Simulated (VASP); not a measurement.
A convergence study with VASP on Zr (hcp): a few settings are varied, all else stays as given below, so the limit is that of these other settings. The cell's lengths are 1 % over those of the tabulated start and one atom is moved, so it is off equilibrium.

```xyz
2
Lattice="1.6312 -2.8252 0.0000 1.6312 2.8252 0.0000 0.0000 0.0000 5.2015" Properties=species:S:1:pos:R:3 pbc="T T T"
Zr     1.6311     0.9417     1.3004
Zr     1.6918    -0.9417     3.9011
```

Calculation: LDA (Ceperley-Alder, Perdew-Zunger), VASP's LDA PAW potentials (set 64) (plane waves; VASP 6.6.1). The last row used: 550 eV cut-off, 10×10×6 Γ-centred mesh, first-order Methfessel-Paxton smearing of 0.10 eV, potentials Zr_sv.

```
setting                      E (eV/atom)  pressure (GPa)  largest force (eV/Å)  electronic steps
---------------------------  -----------  --------------  --------------------  ----------------
ALGO = Normal, EDIFF = 1E-2      -9.2320           -9.72                 0.058                 8
ALGO = Normal, EDIFF = 1E-3      -9.2323           -8.62                 0.058                 9
ALGO = Normal, EDIFF = 1E-4      -9.2323           -8.63                 0.058                10
ALGO = Normal, EDIFF = 1E-5      -9.2323           -8.50                 0.058                11
ALGO = Normal, EDIFF = 1E-6      -9.2323           -8.54                 0.058                12
ALGO = Normal, EDIFF = 1E-7      -9.2323           -8.54                 0.058                12
ALGO = Normal, EDIFF = 1E-8      -9.2323           -8.54                 0.058                13
ALGO = Normal, EDIFF = 1E-9      -9.2323           -8.54                 0.058                14
ALGO = Fast, EDIFF = 1E-2        -9.2324           -5.56                 0.060                 9
ALGO = Fast, EDIFF = 1E-3        -9.2322           -8.44                 0.059                11
ALGO = Fast, EDIFF = 1E-4        -9.2322           -8.65                 0.058                12
ALGO = Fast, EDIFF = 1E-5        -9.2323           -8.55                 0.058                15
ALGO = Fast, EDIFF = 1E-6        -9.2323           -8.55                 0.058                19
ALGO = Fast, EDIFF = 1E-7        -9.2323           -8.54                 0.058                23
ALGO = Fast, EDIFF = 1E-8        -9.2232           -8.42                 0.058                29
ALGO = All, EDIFF = 1E-2         -9.2309           -8.67                 0.056                10
ALGO = All, EDIFF = 1E-3         -9.2321           -8.61                 0.058                12
ALGO = All, EDIFF = 1E-4         -9.2322           -8.56                 0.059                14
ALGO = All, EDIFF = 1E-5         -9.2323           -8.54                 0.058                17
ALGO = All, EDIFF = 1E-6         -9.2323           -8.54                 0.058                21
ALGO = All, EDIFF = 1E-7         -9.2323           -8.54                 0.058                24
ALGO = All, EDIFF = 1E-8         -9.2323           -8.54                 0.058                28
ALGO = All, EDIFF = 1E-9         -9.2323           -8.54                 0.058                33
```

The run with ALGO = Fast and EDIFF = 1E-8 stopped at -9.2232 eV/atom, above every other row, though its threshold is the tightest of its series. It isn't the ground state that the other tight runs agree on (-9.2323 eV/atom), so its energy and pressure shouldn't be taken as the limit.

Left out are rungs that failed or repeat a setting and relaxations that didn't move; long series are thinned to 24 rows.

The compound is Zr in the hcp structure. The cell was not relaxed at this level, it is distorted from the ideal structure.
